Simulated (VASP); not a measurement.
The input files of a VASP run:

### KPOINTS
```
k-points along high-symmetry lines
5
Line-mode
Reciprocal
  0.000000   0.000000   0.000000 ! GAMMA
 -0.500000   0.500000   0.000000 ! Y

 -0.500000   0.500000   0.000000 ! Y
 -0.293116   0.706884   0.000000 ! C_0

  0.293116   0.293116   0.000000 ! SIGMA_0
  0.000000   0.000000   0.000000 ! GAMMA

  0.000000   0.000000   0.000000 ! GAMMA
  0.000000   0.000000   0.500000 ! Z

  0.000000   0.000000   0.500000 ! Z
  0.293116   0.293116   0.500000 ! A_0

 -0.293116   0.706884   0.500000 ! E_0
 -0.500000   0.500000   0.500000 ! T

 -0.500000   0.500000   0.500000 ! T
 -0.500000   0.500000   0.000000 ! Y

  0.000000   0.000000   0.000000 ! GAMMA
  0.000000   0.500000   0.000000 ! S

  0.000000   0.500000   0.000000 ! S
  0.000000   0.500000   0.500000 ! R

  0.000000   0.500000   0.500000 ! R
  0.000000   0.000000   0.500000 ! Z

  0.000000   0.000000   0.500000 ! Z
 -0.500000   0.500000   0.500000 ! T
```

POSCAR:
```
EuGe
1
    2.3226950000    -5.5929450000     0.0000000000
    2.3226950000     5.5929450000     0.0000000000
    0.0000000000     0.0000000000     4.0651900000
Eu Ge
2 2
Direct
  0.1395600000   0.8604400000   0.7500000000
  0.8604400000   0.1395600000   0.2500000000
  0.4279400000   0.5720600000   0.7500000000
  0.5720600000   0.4279400000   0.2500000000
```

### INCAR
```
SYSTEM = EuGe
PREC = Accurate
ENCUT = 400
EDIFF = 1E-6
NELM = 100
ALGO = Normal
LREAL = .FALSE.
LASPH = .TRUE.
ISMEAR = 1
SIGMA = 0.1
GGA = PE
LMAXMIX = 6
ISPIN = 2
LORBIT = 10
LWAVE = .FALSE.
LCHARG = .FALSE.
ISIF = 2
```

POTCAR, in this order: Eu_2 Ge_d (PBE.64 set). Program: vasp_std. The INCAR's line for the spin-polarised start is left out here.

The resulting files:

standard output:
```
 POSCAR found type information on POSCAR EuGe
 POSCAR found :  2 types and       4 ions
 Reading from existing POTCAR
 Reading from existing POTCAR
 LDA part: xc-table for (Slater+PW92), standard interpolation
 POSCAR, INCAR and KPOINTS ok, starting setup
 WAVECAR not read
 entering main loop
       N       E                     dE             d eps       ncg     rms          rms(c)
DAV:   1     0.353659027890E+03    0.35366E+03   -0.18127E+04  5816   0.268E+03
DAV:   2     0.370027345077E+02   -0.31666E+03   -0.31352E+03  7160   0.701E+02
DAV:   3    -0.135191671692E+02   -0.50522E+02   -0.49109E+02  9236   0.195E+02
DAV:   4    -0.158377653538E+02   -0.23186E+01   -0.22857E+01  7696   0.433E+01
DAV:   5    -0.159232963890E+02   -0.85531E-01   -0.84724E-01  9304   0.978E+00    0.157E+01
DAV:   6    -0.156631725842E+02    0.26012E+00   -0.70249E-01  8734   0.448E+00    0.983E+00
DAV:   7    -0.156549549715E+02    0.82176E-02   -0.44145E-01  8312   0.469E+00    0.150E+00
DAV:   8    -0.156482040980E+02    0.67509E-02   -0.70994E-02  8182   0.209E+00    0.453E-01
DAV:   9    -0.156489727237E+02   -0.76863E-03   -0.56902E-03  8208   0.631E-01    0.152E-01
DAV:  10    -0.156489079207E+02    0.64803E-04   -0.89473E-04  8480   0.303E-01    0.671E-02
DAV:  11    -0.156489512712E+02   -0.43350E-04   -0.14595E-04  8192   0.115E-01    0.319E-02
DAV:  12    -0.156489521591E+02   -0.88788E-06   -0.57629E-05  8960   0.714E-02    0.159E-02
DAV:  13    -0.156489521371E+02    0.22051E-07   -0.68863E-06  6194   0.267E-02
   1 F= -.15648952E+02 E0= -.15648572E+02  d E =-.114033E-02  mag=     0.0030
```

### OUTCAR
```
------------------------ aborting loop because EDIFF is reached ----------------------------------------
  FORCE on cell =-STRESS in cart. coord.  units (eV):
  Direction    XX          YY          ZZ          XY          YZ          ZX
  --------------------------------------------------------------------------------------
  Total       -0.1423458     -2.7793105      0.1220021      0.0000000      0.0000000      0.0000000
  in kB       -2.1592938    -42.1603367      1.8506928      0.0000000      0.0000000      0.0000000
  external PRESSURE =     -14.1563126 kB  Pullay stress =       0.0000000 kB
  volume of cell :      105.62
      direct lattice vectors                 reciprocal lattice vectors
     2.322695000 -5.592945000  0.000000000     0.215267179 -0.089398340  0.000000000
     2.322695000  5.592945000  0.000000000     0.215267179  0.089398340  0.000000000
     0.000000000  0.000000000  4.065190000     0.000000000  0.000000000  0.245990962
 POSITION                                       TOTAL-FORCE (eV/Angst)
 -----------------------------------------------------------------------------------
      2.32269      4.03184      3.04889         0.000000      0.399665      0.000000
      2.32269     -4.03184      1.01630         0.000000     -0.399665      0.000000
      2.32269      0.80606      3.04889         0.000000     -0.756281      0.000000
      2.32269     -0.80606      1.01630         0.000000      0.756281     -0.000000
 -----------------------------------------------------------------------------------
    total drift:                                0.000000      0.000000      0.000000
  FREE ENERGIE OF THE ION-ELECTRON SYSTEM (eV)
  ---------------------------------------------------
  free  energy   TOTEN  =       -15.6489521371 eV

  energy  without entropy=      -15.6478118113  energy(sigma->0) =      -15.64857203

 total charge

# of ion       s       p       d       tot
------------------------------------------
    1        0.295   6.478   0.760   7.532
    2        0.295   6.478   0.760   7.532
    3        1.146   1.224   9.988  12.358
    4        1.146   1.224   9.988  12.358
--------------------------------------------------
tot          2.882  15.405  21.495  39.782

 magnetization (x)

# of ion       s       p       d       tot
------------------------------------------
    1        0.000   0.000   0.000   0.001
    2        0.000   0.000   0.000   0.001
    3       -0.000   0.000   0.000   0.000
    4       -0.000   0.000   0.000   0.000
--------------------------------------------------
tot          0.000   0.001   0.001   0.002
```
(Selected blocks of OUTCAR.)

### Question
The run ends quietly. Is anything wrong with it?

### Answer
The cause: a line-mode KPOINTS file was used for a self-consistent run. The run ends without an error. Against the sound run, the energy per atom (σ→0) rises by 0.102 eV/atom; the pressure falls by 0.78 GPa; the largest force rises by 0.547 eV/Å; the cell moment stays essentially unchanged. To mend it, correct KPOINTS.
**KPOINTS**
```
Automatic mesh
0
Gamma
6 6 6
0 0 0
```
The mended run (PBE GGA, plane waves, VASP's PBE PAW potentials (set 64)) converges, and its OSZICAR ends with
```
   1 F= -.16056075E+02 E0= -.16055891E+02  d E =-.552054E-03  mag=     0.0000
```

The structure comes from a computed database's EuGe entry (Cmcm); how it stands against other phases isn't given here. The cell was not relaxed at this level. The 4f electrons are frozen in the core of the lanthanide potential, so 4f levels, which can set the real gap, and their magnetism are missing.
